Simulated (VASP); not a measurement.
# CrN (Pm-3m) in VASP: notebook

Runs on CrN. Level: PBE. Tasks: single point.

All numbers are computed with VASP 6.6.1; they aren't measurements. Logs are shortened: lines on timing, memory, paths and dates and some standing lists are left out, and cuts for length are marked.

### 1 The cell of the first run

It takes space group Pm-3m (No. 221, cubic). The conventional cell has a = 2.606 Å, b = 2.606 Å, c = 2.606 Å, α = 90.00°, β = 90.00°, γ = 90.00°. Within 3.0 Å of Cr (site symmetry m-3m) lie 8 N at 2.26 Å and 6 Cr at 2.61 Å. Within 3.0 Å of N (site symmetry m-3m) lie 8 Cr at 2.26 Å and 6 N at 2.61 Å.

### 2 Single point, PBE, collinear spin, ferromagnetic start

File INCAR:

```
PREC = Accurate
ENCUT = 600
EDIFF = 1E-6
ISMEAR = -1
SIGMA = 0.05
LREAL = False
LASPH = True
NELM = 200
ALGO = Normal
ISIF = 2
LWAVE = False
LCHARG = False
ISPIN = 2
MAGMOM = 0.8 0
LORBIT = 11
NUPDOWN = 0.8
LMAXMIX = 4
GGA = PE
NBANDS = 20
GGA_COMPAT = False
```

File KPOINTS:

```
Automatic mesh
0
Gamma
  9 9 9
```

File POSCAR:

```
CrN
1.0
    2.6064777300      0.0000000000      0.0000000000
    0.0000000000      2.6064777300      0.0000000000
    0.0000000000      0.0000000000      2.6064777300
Cr N
1 1
Direct
    0.0000000000      0.0000000000      0.0000000000
    0.5000000000      0.5000000000      0.5000000000
```

Potentials or basis: VASP PAW PBE potentials, release 64 (Cr_pv, N).

On the command line:

```console
> cat potpaw_PBE.64/Cr_pv/POTCAR potpaw_PBE.64/N/POTCAR > POTCAR
> mpirun -np 1 vasp_std > vasp.out
```

OUTCAR:

```text
PREC = Accurate
   ENCUT = 600
   EDIFF = 1E-6
   ISMEAR = -1
   LREAL = False
   LASPH = True
   NELM = 200
   ISIF = 2
   ISPIN = 2
   LORBIT = 11
   NUPDOWN = 0.8
   GGA = PE

 ion  position               nearest neighbor table
   1  0.000  0.000  0.000-   2 2.26   2 2.26   2 2.26   2 2.26   2 2.26   2 2.26   2 2.26   2 2.26

   2  0.500  0.500  0.500-   1 2.26   1 2.26   1 2.26   1 2.26   1 2.26   1 2.26   1 2.26   1 2.26

  LATTYP: Found a simple cubic cell.
 ALAT       =     2.6064777300

  Lattice vectors:

 A1 = (   2.6064777300,   0.0000000000,   0.0000000000)
 A2 = (   0.0000000000,   2.6064777300,   0.0000000000)
 A3 = (   0.0000000000,   0.0000000000,   2.6064777300)

Analysis of symmetry for initial positions (statically):
=====================================================================
 Subroutine PRICEL returns:
 Original cell was already a primitive cell.

 Routine SETGRP: Setting up the symmetry group for a
 simple cubic supercell.

 Subroutine GETGRP returns: Found 48 space group operations
 (whereof 48 operations were pure point group operations)
 out of a pool of 48 trial point group operations.

The static configuration has the point symmetry O_h .

Analysis of symmetry for dynamics (positions and initial velocities):
=====================================================================
 Subroutine PRICEL returns:
 Original cell was already a primitive cell.

 Routine SETGRP: Setting up the symmetry group for a
 simple cubic supercell.

 Subroutine GETGRP returns: Found 48 space group operations
 (whereof 48 operations were pure point group operations)
 out of a pool of 48 trial point group operations.

The dynamic configuration has the point symmetry O_h .

Analysis of structural, dynamic, and magnetic symmetry:
=====================================================================
 Subroutine PRICEL returns:
 Original cell was already a primitive cell.

 Routine SETGRP: Setting up the symmetry group for a
 simple cubic supercell.

 Subroutine GETGRP returns: Found 48 space group operations
 (whereof 48 operations were pure point group operations)
 out of a pool of 48 trial point group operations.

The overall configuration has the point symmetry O_h .

 Subroutine INISYM returns: Found 48 space group operations
 (whereof 48 operations are pure point group operations),
 and found     1 'primitive' translations

----------------------------------------------------------------------------------------

                                     Primitive cell

  volume of cell :      17.7077

  direct lattice vectors                    reciprocal lattice vectors
     2.606477730  0.000000000  0.000000000     0.383659522  0.000000000  0.000000000
     0.000000000  2.606477730  0.000000000     0.000000000  0.383659522  0.000000000
     0.000000000  0.000000000  2.606477730     0.000000000  0.000000000  0.383659522

  length of vectors
     2.606477730  2.606477730  2.606477730     0.383659522  0.383659522  0.383659522

  position of ions in fractional coordinates (direct lattice)
     0.000000000  0.000000000  0.000000000
     0.500000000  0.500000000  0.500000000

  ion indices of the primitive-cell ions
   primitive index   ion index
                 1           1
                 2           2

----------------------------------------------------------------------------------------

 KPOINTS: Automatic mesh

Automatic generation of k-mesh.
 Grid dimensions read from file:
 generate k-points for:    9    9    9

 Generating k-lattice:

  Cartesian coordinates                     Fractional coordinates (reciprocal lattice)
     0.042628836  0.000000000  0.000000000     0.111111111  0.000000000  0.000000000
     0.000000000  0.042628836  0.000000000     0.000000000  0.111111111  0.000000000
     0.000000000  0.000000000  0.042628836     0.000000000  0.000000000  0.111111111

  Length of vectors
     0.042628836  0.042628836  0.042628836

  Shift w.r.t. Gamma in fractional coordinates (k-lattice)
     0.000000000  0.000000000  0.000000000

 Subroutine IBZKPT returns following result:
 ===========================================

 Found     35 irreducible k-points:

 Following reciprocal coordinates:
            Coordinates               Weight
  0.000000  0.000000  0.000000      1.000000
  0.111111  0.000000  0.000000      6.000000
  0.222222  0.000000  0.000000      6.000000
  0.333333  0.000000  0.000000      6.000000
  0.444444  0.000000  0.000000      6.000000
  0.111111  0.111111  0.000000     12.000000
[... 16 lines left out ...]
  0.333333  0.333333  0.111111     24.000000
  0.444444  0.333333  0.111111     48.000000
 [... further k-points ...]
   k-points           NKPTS =     35   k-points in BZ     NKDIM =     35   number of bands    NBANDS=     20
   number of dos      NEDOS =    301   number of ions     NIONS =      2
   total plane-waves  NPLWV =  13824
   dimension x,y,z NGX =    24 NGY =   24 NGZ =   24
   dimension x,y,z NGXF=    48 NGYF=   48 NGZF=   48
   ions per type =               1   1
   NGX,Y,Z   is equivalent  to a cutoff of  15.31, 15.31, 15.31 a.u.
   NGXF,Y,Z  is equivalent  to a cutoff of  30.62, 30.62, 30.62 a.u.
 SYSTEM =  unknown system
   PREC   = accura    normal or accurate (medium, high low for compatibility)
   ISTART =      0    job   : 0-new  1-cont  2-samecut
   ICHARG =      2    charge: 1-file 2-atom 10-const
   ISPIN  =      2    spin polarized calculation?
   LNONCOLLINEAR =      F non collinear calculations
   LSORBIT =      F    spin-orbit coupling
   LASPH  =      T    aspherical Exc in radial PAW
   ENCUT  =  600.0 eV  44.10 Ry    6.64 a.u.   5.21  5.21  5.21*2*pi/ulx,y,z
   NELM   =    200;   NELMIN=  2; NELMDL= -5     # of ELM steps
   EDIFF  = 0.1E-05   stopping-criterion for ELM
   LREAL  =      F    real-space projection
   EDIFFG = 0.1E-04   stopping-criterion for IOM
   NSW    =      0    number of steps for IOM
   IBRION =     -1    ionic relax: 0-MD 1-quasi-New 2-CG
   NFREE  =      0    steps in history (QN), initial steepest desc. (CG)
   ISIF   =      2    stress and relaxation
   ISYM   =      2    0-nonsym 1-usesym 2-fastsym
   POTIM  = 0.5000    time-step for ionic-motion
   TEBEG  =    0.0;   TEEND  =   0.0 temperature during run
   PSTRESS=    0.0 pullay stress
   NELECT =      17.0000    total number of electrons
   NUPDOWN=       0.8000    fix difference up-down
   EMIN   =  10.00;   EMAX   =-10.00  energy-range for DOS
   EFERMI =   0.00;   METHOD = LEGACY
   ISMEAR =    -1;   SIGMA  =   0.05  broadening in eV -4-tet -1-fermi 0-gaus
   EFERMI_NEDOS =   21; number of points for ismear=-14 and -15
   IALGO  =     38    algorithm
   IMIX   =      4    mixing-type and parameters
     AMIX     =   0.40;   BMIX     =  1.00
     AMIX_MAG =   1.60;   BMIX_MAG =  1.00
  volume/ion in A,a.u.               =       8.85        59.75
  Fermi-wavevector in a.u.,A,eV,Ry     =   1.614992  3.051893 35.486717  2.608200
  Thomas-Fermi vector in A             =   2.709812
   LORBIT       =     11    0 simple, 1 ext, 2 COOP (PROOUT), +10 PAW based schemes
   GGA     = PE    functional components
   LHFCALC =     F    Hartree Fock is set to
   AEXX    =    0.0000 exact exchange contribution
   IVDW    =     0    specifies the selected vdW correction
   LEPSILON=     F    determine dielectric tensor
   LRPA    =     F    only Hartree local field effects (RPA)
 spin polarized calculation
  energy-cutoff  :      600.00
  volume of cell :       17.71
 maximum number of plane-waves:       619
 NGX is ok and might be reduce to    24
   NGX = 11   NGY = 11   NGZ = 11

 number of electron      17.0000005 magnetization       0.8000000

 Free energy of the ion-electron system (eV)
  ---------------------------------------------------
  ext. energy  EPLUGINS =         0.00000000
  ---------------------------------------------------
  free energy    TOTEN  =       -17.36394905 eV

  energy without entropy =      -17.35243214  energy(sigma->0) =      -17.35819059

 E-fermi :  10.4908     XC(G=0): -13.5618

 val. band max:       10.4059477985   @ k =   0.3333   0.2222   0.2222
 cond. band min:      10.2126738499   @ k =   0.4444   0.3333   0.2222
 fundamental gap:     -0.1932739486
 Fermi energy:        10.1729214823

 spin component 1

 k-point     1 :       0.0000    0.0000    0.0000
  band No.  band energies     occupation
      1     -33.6668      1.00000
      2     -33.6668      1.00000
      3     -33.6668      1.00000
      4      -6.8697      1.00000
      5       6.9978      1.00000
      6       6.9979      1.00000
[... 12 lines left out ...]
     19      33.3062      0.00000
     20      39.4654      0.00000

 k-point     2 :       0.1111    0.0000    0.0000
  band No.  band energies     occupation
      1     -33.7141      1.00000
      2     -33.6625      1.00000
      3     -33.6625      1.00000
      4      -6.6718      1.00000
      5       6.5499      1.00000
      6       7.0687      1.00000
[... 12 lines left out ...]
     19      33.3532      0.00000
     20      38.0699      0.00000

 k-point     3 :       0.2222    0.0000    0.0000
  band No.  band energies     occupation
      1     -33.8331      1.00000
      2     -33.6516      1.00000
      3     -33.6516      1.00000
      4      -6.1194      1.00000
      5       5.0842      1.00000
      6       7.2539      1.00000
[... 12 lines left out ...]
     19      34.2655      0.00000
     20      36.1731      0.00000

 k-point     4 :       0.3333    0.0000    0.0000
  band No.  band energies     occupation
      1     -33.9665      1.00000
      2     -33.6393      1.00000
      3     -33.6393      1.00000
      4      -5.3575      1.00000
      5       3.3579      1.00000
      6       7.4093      1.00000
[... 429 lines left out ...]
 k-point    23 :       0.3333    0.3333    0.1111
  band No.  band energies     occupation
      1     -33.9245      1.00000
      2     -33.9141      1.00000
      3     -33.6570      1.00000
      4      -4.3819      1.00000
      5       4.3821      1.00000
      6       5.0861      1.00000
[... 12 lines left out ...]
     19      33.5289      0.00000
     20      37.9569      0.00000

 k-point    24 :       0.4444    0.3333    0.1111
  band No.  band energies     occupation
      1     -34.0009      1.00000
      2     -33.9072      1.00000
      3     -33.6490      1.00000
      4      -4.0750      1.00000
      5       3.9717      1.00000
      6       5.1174      1.00000
[... 12 lines left out ...]
     19      34.1420      0.00000
     20      37.7900      0.00000

 [... further k-points ...]

 spin component 2

 k-point     1 :       0.0000    0.0000    0.0000
  band No.  band energies     occupation
      1     -32.6413      1.00000
      2     -32.6413      1.00000
      3     -32.6412      1.00000
      4      -7.0357      1.00000
      5       7.5086      1.00000
      6       7.5087      1.00000
[... 12 lines left out ...]
     19      33.6316      0.00000
     20      39.7525      0.00000

 k-point     2 :       0.1111    0.0000    0.0000
  band No.  band energies     occupation
      1     -32.6908      1.00000
      2     -32.6368      1.00000
      3     -32.6368      1.00000
      4      -6.8420      1.00000
      5       6.8020      1.00000
      6       7.5832      1.00000
[... 12 lines left out ...]
     19      33.6609      0.00000
     20      38.3427      0.00000

 k-point     3 :       0.2222    0.0000    0.0000
  band No.  band energies     occupation
      1     -32.8150      1.00000
      2     -32.6256      1.00000
      3     -32.6256      1.00000
      4      -6.3031      1.00000
      5       5.1308      1.00000
      6       7.7784      1.00000
[... 12 lines left out ...]
     19      34.5172      0.00000
     20      36.4575      0.00000

 k-point     4 :       0.3333    0.0000    0.0000
  band No.  band energies     occupation
      1     -32.9543      1.00000
      2     -32.6128      1.00000
      3     -32.6128      1.00000
      4      -5.5656      1.00000
      5       3.3735      1.00000
      6       7.7231      1.00000
[... 429 lines left out ...]
 k-point    23 :       0.3333    0.3333    0.1111
  band No.  band energies     occupation
      1     -32.9101      1.00000
      2     -32.8986      1.00000
      3     -32.6314      1.00000
      4      -4.6029      1.00000
      5       4.4452      1.00000
      6       5.0647      1.00000
[... 12 lines left out ...]
     19      33.7029      0.00000
     20      38.2056      0.00000

 k-point    24 :       0.4444    0.3333    0.1111
  band No.  band energies     occupation
      1     -32.9893      1.00000
      2     -32.8916      1.00000
      3     -32.6232      1.00000
      4      -4.2998      1.00000
      5       3.9590      1.00000
      6       5.1603      1.00000
[... 12 lines left out ...]
     19      34.3524      0.00000
     20      37.9992      0.00000

 [... further k-points ...]

------------------------ aborting loop because EDIFF is reached ----------------------------------------

  FORCE on cell =-STRESS in cart. coord.  units (eV):
  Direction    XX          YY          ZZ          XY          YZ          ZX
  --------------------------------------------------------------------------------------
  -------------------------------------------------------------------------------------
  Total       -3.2887919     -3.2887919     -3.2887919      0.0000000      0.0000000      0.0000000
  in kB     -297.5671076   -297.5671076   -297.5671076      0.0000000      0.0000000      0.0000000
  external PRESSURE =    -297.5671076 kB  Pullay stress =       0.0000000 kB

 VOLUME and BASIS-vectors are now :
 -----------------------------------------------------------------------------
  energy-cutoff  :      600.00
  volume of cell :       17.71
      direct lattice vectors                 reciprocal lattice vectors
     2.606477730  0.000000000  0.000000000     0.383659522  0.000000000  0.000000000
     0.000000000  2.606477730  0.000000000     0.000000000  0.383659522  0.000000000
     0.000000000  0.000000000  2.606477730     0.000000000  0.000000000  0.383659522

 POSITION                                       TOTAL-FORCE (eV/Angst)
 -----------------------------------------------------------------------------------
      0.00000      0.00000      0.00000         0.000000      0.000000      0.000000
      1.30324      1.30324      1.30324         0.000000      0.000000      0.000000
 -----------------------------------------------------------------------------------
    total drift:                                0.000000      0.000000     -0.000000

  FREE ENERGIE OF THE ION-ELECTRON SYSTEM (eV)
  ---------------------------------------------------
  free  energy   TOTEN  =       -17.3639490462 eV

  energy  without entropy=      -17.3524321429  energy(sigma->0) =      -17.35819059

 total charge

# of ion       s       p       d       tot
------------------------------------------
    1        0.278   6.287   4.182  10.747
    2        1.266   2.313   0.000   3.579
--------------------------------------------------
tot          1.544   8.600   4.182  14.325

 magnetization (x)

# of ion       s       p       d       tot
------------------------------------------
    1        0.009   0.014   0.948   0.970
    2       -0.000  -0.166   0.000  -0.167
--------------------------------------------------
tot          0.009  -0.153   0.948   0.804
```

It took 16 s on 1 thread of Intel Xeon 8481C, shared host; peak memory 0.16 GiB.

Results:

| Item | Value |
| --- | --- |
| Free energy | -17.3639 eV |
| Pressure | -29.8 GPa |
| Net moment | 0.80 μB per cell |
| Site moments | Cr +0.97; N -0.17 μB |
| Valence electrons inside the program's atomic spheres | Cr 10.75; N 3.58 |

Caveat: the cell stands under tension; the total moment is fixed, so each spin has its own Fermi level and the state may be an excited one; a cell with one magnetic atom can't hold antiferromagnetic order, which such compounds often take.

### 3 Single point, PBE, collinear spin, ferromagnetic start

File INCAR:

```
PREC     = Accurate       # precision mode
ENCUT    = 600            # plane-wave cutoff, eV
EDIFF    = 1E-6           # SCF threshold, eV
ISMEAR   = -1             # smearing method
SIGMA    = 0.05           # smearing width, eV
LREAL    = F              # projectors in reciprocal space
LASPH    = T              # aspherical terms in the spheres
NELM     = 200            # most SCF steps
ALGO     = Normal         # electronic algorithm
ISIF     = 2              # what is computed and relaxed
LWAVE    = F              # write WAVECAR
LCHARG   = F              # write CHGCAR
ISPIN    = 2              # spin polarisation
MAGMOM   = 2.2 0          # initial moments
LORBIT   = 11             # projections on sites
NUPDOWN  = 2.2            # fixed moment
LMAXMIX  = 4              # l up to which the mixer works
GGA      = PE             # functional
NBANDS   = 20             # bands
GGA_COMPAT= F
```

File KPOINTS:

```
regular mesh
0
Gamma
  9 9 9
```

POSCAR is that of step 2.

Potentials or basis: VASP PAW PBE potentials, release 64 (Cr_pv, N).

On the command line:

```console
> cat potpaw_PBE.64/Cr_pv/POTCAR potpaw_PBE.64/N/POTCAR > POTCAR
> mpirun -np 1 vasp_std > vasp.out
```

Wall time 22 s (1 thread of Intel Xeon 8481C, shared host); peak memory 0.16 GiB.

Results (log left out):

```yaml
Free_energy: -17.0437 eV
Pressure: -9.8 GPa
Net_moment: 2.20 μB per cell
Site_moments: Cr +2.33; N -0.20 μB
Valence_electrons_inside_the_program's_atomic_spheres: Cr 10.74; N 3.60
```

Caveat: the cell stands under tension; the total moment is fixed, so each spin has its own Fermi level and the state may be an excited one; a cell with one magnetic atom can't hold antiferromagnetic order, which such compounds often take.

### 4 Single point, PBE, collinear spin, ferromagnetic start

File INCAR:

```
SYSTEM = CrN
  PREC = Accurate
  ENCUT = 600
  EDIFF = 1E-6
  ISMEAR = -1
  SIGMA = 0.05
  LREAL = .False.
  LASPH = .True.
  NELM = 200
  ALGO = Normal
  ISIF = 2
  LWAVE = .False.
  LCHARG = .True.
  ISPIN = 2
  MAGMOM = 4.5 0
  LORBIT = 11
  NUPDOWN = 4.5
  LMAXMIX = 4
  GGA = PE
  LELF = .True.
  LVHAR = .True.
  NBANDS = 20
  GGA_COMPAT = .False.
```

File KPOINTS:

```
Automatic mesh
0
Gamma
  9 9 9
  0 0 0
```

POSCAR is that of step 3.

On the command line:

```console
> cat potpaw_PBE.64/Cr_pv/POTCAR potpaw_PBE.64/N/POTCAR > POTCAR
> mpirun -np 1 vasp_std > vasp.out
```

Run time: 14 s. Hardware: 1 thread of Intel Xeon 8481C, shared host; peak memory 0.16 GiB.

The run converged. Its results:

* Free energy: -14.6940 eV
* Pressure: 43.0 GPa
* Net moment: 4.50 μB per cell
* Site moments: Cr +3.65; N +0.49 μB
* Valence electrons inside the program's atomic spheres: Cr 10.82; N 3.60

Caveat: the cell stands under pressure; the total moment is fixed, so each spin has its own Fermi level and the state may be an excited one; a cell with one magnetic atom can't hold antiferromagnetic order, which such compounds often take.

### 5 The runs side by side

```csv
fixed moment (μB),pressure (GPa),moment (μB)
0.8,-29.8,0.80
2.2,-9.8,2.20
4.5,43.0,4.50
```

Alike in all rows: task single point; level PBE; potentials or basis VASP PAW PBE potentials, release 64 (Cr_pv, N); spin collinear, ferromagnetic start; cell as given; k mesh 9 × 9 × 9; cutoff (eV) 600; smearing fermi-dirac 0.05 eV.

Caveats: the total moment is fixed, so each spin has its own Fermi level and the state may be an excited one; a cell with one magnetic atom can't hold antiferromagnetic order, which such compounds often take; the cell stands under tension (at least some runs); the cell stands under pressure (at least some runs).

Absolute energies hang on the potentials; compare differences alone.
